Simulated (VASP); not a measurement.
# AlIr (Pm-3m) in VASP: single point with PBEsol

Aim: the single point of AlIr with PBEsol.

Program: VASP 6.6.1. These are calculated values, not measurements. Logs are shortened: lines on timing, memory, paths and dates and some standing lists are left out, and cuts for length are marked.

**1. The cell of the first run**

The structure is cubic, space group Pm-3m (No. 221). Conventional cell: a = 2.989 Å, b = 2.989 Å, c = 2.989 Å, α = 90.00°, β = 90.00°, γ = 90.00°. Within 3.4 Å of Al (site symmetry m-3m) lie 8 Ir at 2.59 Å and 6 Al at 2.99 Å. Within 3.4 Å of Ir (site symmetry m-3m) lie 8 Al at 2.59 Å and 6 Ir at 2.99 Å.

**2. Single point, PBEsol**

File INCAR:

```
ALGO = Normal
EDIFF = 1E-6
ENCUT = 500
GGA = PS
GGA_COMPAT = F
ISIF = 2
ISMEAR = -1
LASPH = T
LCHARG = F
LREAL = F
LWAVE = F
NBANDS = 13
NELM = 120
PREC = Accurate
SIGMA = 0.1
```

File KPOINTS:

```
k-points
0
Gamma
  9 9 9
```

File POSCAR:

```
AlIr
1.0
    2.9890702308      0.0000000000      0.0000000000
    0.0000000000      2.9890702308      0.0000000000
    0.0000000000      0.0000000000      2.9890702308
Al Ir
1 1
Direct
    0.0000000000      0.0000000000      0.0000000000
    0.5000000000      0.5000000000      0.5000000000
```

Potentials or basis: VASP PAW PBE potentials, release 64 (Al, Ir).

Launch:

```console
$ cat potpaw_PBE.64/Al/POTCAR potpaw_PBE.64/Ir/POTCAR > POTCAR
$ mpirun -np 1 vasp_std > vasp.out
```

OUTCAR:

```text
EDIFF = 1E-6
   ENCUT = 500
   GGA = PS
   ISIF = 2
   ISMEAR = -1
   LASPH = T
   LREAL = F
   NELM = 120
   PREC = Accurate

 ion  position               nearest neighbor table
   1  0.000  0.000  0.000-   2 2.59   2 2.59   2 2.59   2 2.59   2 2.59   2 2.59   2 2.59   2 2.59

   2  0.500  0.500  0.500-   1 2.59   1 2.59   1 2.59   1 2.59   1 2.59   1 2.59   1 2.59   1 2.59

  LATTYP: Found a simple cubic cell.
 ALAT       =     2.9890702308

  Lattice vectors:

 A1 = (   2.9890702308,   0.0000000000,   0.0000000000)
 A2 = (   0.0000000000,   2.9890702308,   0.0000000000)
 A3 = (   0.0000000000,   0.0000000000,   2.9890702308)

Analysis of symmetry for initial positions (statically):
=====================================================================
 Subroutine PRICEL returns:
 Original cell was already a primitive cell.

 Routine SETGRP: Setting up the symmetry group for a
 simple cubic supercell.

 Subroutine GETGRP returns: Found 48 space group operations
 (whereof 48 operations were pure point group operations)
 out of a pool of 48 trial point group operations.

The static configuration has the point symmetry O_h .

Analysis of symmetry for dynamics (positions and initial velocities):
=====================================================================
 Subroutine PRICEL returns:
 Original cell was already a primitive cell.

 Routine SETGRP: Setting up the symmetry group for a
 simple cubic supercell.

 Subroutine GETGRP returns: Found 48 space group operations
 (whereof 48 operations were pure point group operations)
 out of a pool of 48 trial point group operations.

The dynamic configuration has the point symmetry O_h .

 Subroutine INISYM returns: Found 48 space group operations
 (whereof 48 operations are pure point group operations),
 and found     1 'primitive' translations

----------------------------------------------------------------------------------------

                                     Primitive cell

  volume of cell :      26.7060

  direct lattice vectors                    reciprocal lattice vectors
     2.989070231  0.000000000  0.000000000     0.334552193  0.000000000  0.000000000
     0.000000000  2.989070231  0.000000000     0.000000000  0.334552193  0.000000000
     0.000000000  0.000000000  2.989070231     0.000000000  0.000000000  0.334552193

  length of vectors
     2.989070231  2.989070231  2.989070231     0.334552193  0.334552193  0.334552193

  position of ions in fractional coordinates (direct lattice)
     0.000000000  0.000000000  0.000000000
     0.500000000  0.500000000  0.500000000

  ion indices of the primitive-cell ions
   primitive index   ion index
                 1           1
                 2           2

----------------------------------------------------------------------------------------

 KPOINTS: k-points

Automatic generation of k-mesh.
 Grid dimensions read from file:
 generate k-points for:    9    9    9

 Generating k-lattice:

  Cartesian coordinates                     Fractional coordinates (reciprocal lattice)
     0.037172466  0.000000000  0.000000000     0.111111111  0.000000000  0.000000000
     0.000000000  0.037172466  0.000000000     0.000000000  0.111111111  0.000000000
     0.000000000  0.000000000  0.037172466     0.000000000  0.000000000  0.111111111

  Length of vectors
     0.037172466  0.037172466  0.037172466

  Shift w.r.t. Gamma in fractional coordinates (k-lattice)
     0.000000000  0.000000000  0.000000000

 Subroutine IBZKPT returns following result:
 ===========================================

 Found     35 irreducible k-points:

 Following reciprocal coordinates:
            Coordinates               Weight
  0.000000  0.000000  0.000000      1.000000
  0.111111  0.000000  0.000000      6.000000
  0.222222  0.000000  0.000000      6.000000
  0.333333  0.000000  0.000000      6.000000
  0.444444  0.000000  0.000000      6.000000
  0.111111  0.111111  0.000000     12.000000
[... 16 lines left out ...]
  0.333333  0.333333  0.111111     24.000000
  0.444444  0.333333  0.111111     48.000000
 [... further k-points ...]
   k-points           NKPTS =     35   k-points in BZ     NKDIM =     35   number of bands    NBANDS=     13
   number of dos      NEDOS =    301   number of ions     NIONS =      2
   total plane-waves  NPLWV =  13824
   dimension x,y,z NGX =    24 NGY =   24 NGZ =   24
   dimension x,y,z NGXF=    48 NGYF=   48 NGZF=   48
   ions per type =               1   1
   NGX,Y,Z   is equivalent  to a cutoff of  13.35, 13.35, 13.35 a.u.
   NGXF,Y,Z  is equivalent  to a cutoff of  26.70, 26.70, 26.70 a.u.
 SYSTEM =  unknown system
   PREC   = accura    normal or accurate (medium, high low for compatibility)
   ISTART =      0    job   : 0-new  1-cont  2-samecut
   ICHARG =      2    charge: 1-file 2-atom 10-const
   ISPIN  =      1    spin polarized calculation?
   LNONCOLLINEAR =      F non collinear calculations
   LSORBIT =      F    spin-orbit coupling
   LASPH  =      T    aspherical Exc in radial PAW
   ENCUT  =  500.0 eV  36.75 Ry    6.06 a.u.   5.45  5.45  5.45*2*pi/ulx,y,z
   NELM   =    120;   NELMIN=  2; NELMDL= -5     # of ELM steps
   EDIFF  = 0.1E-05   stopping-criterion for ELM
   LREAL  =      F    real-space projection
   EDIFFG = 0.1E-04   stopping-criterion for IOM
   NSW    =      0    number of steps for IOM
   IBRION =     -1    ionic relax: 0-MD 1-quasi-New 2-CG
   NFREE  =      0    steps in history (QN), initial steepest desc. (CG)
   ISIF   =      2    stress and relaxation
   ISYM   =      2    0-nonsym 1-usesym 2-fastsym
   POTIM  = 0.5000    time-step for ionic-motion
   TEBEG  =    0.0;   TEEND  =   0.0 temperature during run
   PSTRESS=    0.0 pullay stress
   NELECT =      12.0000    total number of electrons
   NUPDOWN=      -1.0000    fix difference up-down
   EMIN   =  10.00;   EMAX   =-10.00  energy-range for DOS
   EFERMI =   0.00;   METHOD = LEGACY
   ISMEAR =    -1;   SIGMA  =   0.10  broadening in eV -4-tet -1-fermi 0-gaus
   EFERMI_NEDOS =   21; number of points for ismear=-14 and -15
   IALGO  =     38    algorithm
   IMIX   =      4    mixing-type and parameters
     AMIX     =   0.40;   BMIX     =  1.00
     AMIX_MAG =   1.60;   BMIX_MAG =  1.00
  volume/ion in A,a.u.               =      13.35        90.11
  Fermi-wavevector in a.u.,A,eV,Ry     =   1.253908  2.369543 21.392252  1.572286
  Thomas-Fermi vector in A             =   2.387739
   LORBIT       =      0    0 simple, 1 ext, 2 COOP (PROOUT), +10 PAW based schemes
   GGA     = PS    functional components
   LHFCALC =     F    Hartree Fock is set to
   AEXX    =    0.0000 exact exchange contribution
   IVDW    =     0    specifies the selected vdW correction
   LEPSILON=     F    determine dielectric tensor
   LRPA    =     F    only Hartree local field effects (RPA)
 non-spin polarized calculation
  energy-cutoff  :      500.00
  volume of cell :       26.71
 maximum number of plane-waves:       695
 NGX is ok and might be reduce to    24
   NGX = 11   NGY = 11   NGZ = 11

 number of electron      12.0000000 magnetization

 Free energy of the ion-electron system (eV)
  ---------------------------------------------------
  ext. energy  EPLUGINS =         0.00000000
  ---------------------------------------------------
  free energy    TOTEN  =       -15.80871510 eV

  energy without entropy =      -15.79373748  energy(sigma->0) =      -15.80122629

 E-fermi :  10.7502     XC(G=0): -12.7575

 val. band max:       10.7335696388   @ k =   0.4444   0.4444   0.0000
 cond. band min:      10.8740449792   @ k =   0.4444   0.4444   0.1111
 fundamental gap:      0.1404753404
 Fermi energy:        10.7502045867

 k-point     1 :       0.0000    0.0000    0.0000
  band No.  band energies     occupation
      1      -1.5188      2.00000
      2       4.9237      2.00000
      3       4.9237      2.00000
      4       9.0271      2.00000
      5       9.0271      2.00000
      6       9.0271      2.00000
      7      15.1085      0.00000
      8      15.1085      0.00000
      9      15.1085      0.00000
     10      20.7310      0.00000
     11      20.7310      0.00000
     12      22.4368      0.00000
     13      29.2556      0.00000

 k-point     2 :       0.1111    0.0000    0.0000
  band No.  band energies     occupation
      1      -1.2696      2.00000
      2       5.0056      2.00000
      3       5.0189      2.00000
      4       8.7150      2.00000
      5       8.7150      2.00000
      6       9.0593      2.00000
      7      14.0061      0.00000
      8      15.6031      0.00000
      9      15.6031      0.00000
     10      20.1195      0.00000
     11      21.2806      0.00000
     12      23.5098      0.00000
     13      28.4777      0.00000

 k-point     3 :       0.2222    0.0000    0.0000
  band No.  band energies     occupation
      1      -0.5517      2.00000
      2       5.1337      2.00000
      3       5.2240      2.00000
      4       8.0616      2.00000
      5       8.0616      2.00000
      6       9.1420      2.00000
      7      12.2636      0.00000
      8      16.8005      0.00000
      9      16.8005      0.00000
     10      18.8239      0.00000
     11      21.7209      0.00000
     12      26.3632      0.00000
     13      26.5876      0.00000

 k-point     4 :       0.3333    0.0000    0.0000
  band No.  band energies     occupation
      1       0.5434      2.00000
      2       4.7806      2.00000
      3       5.4951      2.00000
      4       7.4620      2.00000
      5       7.4620      2.00000
      6       9.2387      2.00000
      7      11.2384      0.01505
      8      17.5918      0.00000
      9      18.2869      0.00000
     10      18.2869      0.00000
     11      22.0740      0.00000
     12      24.5615      0.00000
     13      24.5615      0.00000

 k-point     5 :       0.4444    0.0000    0.0000
  band No.  band energies     occupation
      1       1.7884      2.00000
      2       3.8054      2.00000
      3       5.6880      2.00000
      4       7.1229      2.00000
      5       7.1229      2.00000
      6       9.3033      2.00000
      7      11.0684      0.07967
      8      16.8644      0.00000
      9      19.6853      0.00000
     10      19.6853      0.00000
     11      22.3773      0.00000
     12      22.8897      0.00000
     13      22.8897      0.00000
[... 257 lines left out ...]
 k-point    22 :       0.4444    0.2222    0.1111
  band No.  band energies     occupation
      1       2.7218      2.00000
      2       3.9130      2.00000
      3       6.1860      2.00000
      4       6.5090      2.00000
      5       8.0927      2.00000
      6       8.1859      2.00000
      7      11.2485      0.01362
      8      16.3087      0.00000
      9      17.6003      0.00000
     10      18.8421      0.00000
     11      20.8456      0.00000
     12      23.2430      0.00000
     13      25.5622      0.00000

 k-point    23 :       0.3333    0.3333    0.1111
  band No.  band energies     occupation
      1       2.3198      2.00000
      2       4.6928      2.00000
      3       6.2405      2.00000
      4       6.8727      2.00000
      5       7.7303      2.00000
      6       7.9513      2.00000
      7      12.1477      0.00000
      8      14.1665      0.00000
      9      17.7601      0.00000
     10      18.6663      0.00000
     11      22.6153      0.00000
     12      23.9191      0.00000
     13      23.9603      0.00000

 k-point    24 :       0.4444    0.3333    0.1111
  band No.  band energies     occupation
      1       2.9056      2.00000
      2       4.4600      2.00000
      3       6.2204      2.00000
      4       6.7315      2.00000
      5       7.9450      2.00000
      6       8.4972      2.00000
      7      11.2466      0.01388
      8      14.4976      0.00000
      9      16.5825      0.00000
     10      19.0391      0.00000
     11      22.2991      0.00000
     12      22.8423      0.00000
     13      25.5877      0.00000

 [... further k-points ...]
[... 5 lines left out ...]
  --------------------------------------------------------------------------------------
  -------------------------------------------------------------------------------------
  Total        0.0644576      0.0644576      0.0644576     -0.0000000     -0.0000000      0.0000000
  in kB        3.8670191      3.8670191      3.8670191     -0.0000000     -0.0000000      0.0000000
  external PRESSURE =       3.8670191 kB  Pullay stress =       0.0000000 kB

 VOLUME and BASIS-vectors are now :
 -----------------------------------------------------------------------------
  energy-cutoff  :      500.00
  volume of cell :       26.71
      direct lattice vectors                 reciprocal lattice vectors
     2.989070231  0.000000000  0.000000000     0.334552193  0.000000000  0.000000000
     0.000000000  2.989070231  0.000000000     0.000000000  0.334552193  0.000000000
     0.000000000  0.000000000  2.989070231     0.000000000  0.000000000  0.334552193

 POSITION                                       TOTAL-FORCE (eV/Angst)
 -----------------------------------------------------------------------------------
      0.00000      0.00000      0.00000         0.000000      0.000000      0.000000
      1.49454      1.49454      1.49454         0.000000      0.000000      0.000000
 -----------------------------------------------------------------------------------
    total drift:                                0.000000     -0.000000     -0.000000

  FREE ENERGIE OF THE ION-ELECTRON SYSTEM (eV)
  ---------------------------------------------------
  free  energy   TOTEN  =       -15.8087150993 eV

  energy  without entropy=      -15.7937374791  energy(sigma->0) =      -15.80122629
```

Wall time 6.2 s (1 thread of Intel Xeon (Emerald Rapids), shared host); peak memory 0.15 GiB.

What came out:

```yaml
Free_energy: -15.8087 eV
Pressure: 0.4 GPa
Band_gap_on_the_k_mesh: zero (bands 6 and 7 overlap by 0.81 eV)
```

Caveat: the PAW data sets were made with another functional, which shifts forces and pressure a little; spin-orbit coupling is left out, which moves the levels of the heavy elements.

The gap in the log of VASP goes by the Fermi energy; the results here count the filled bands.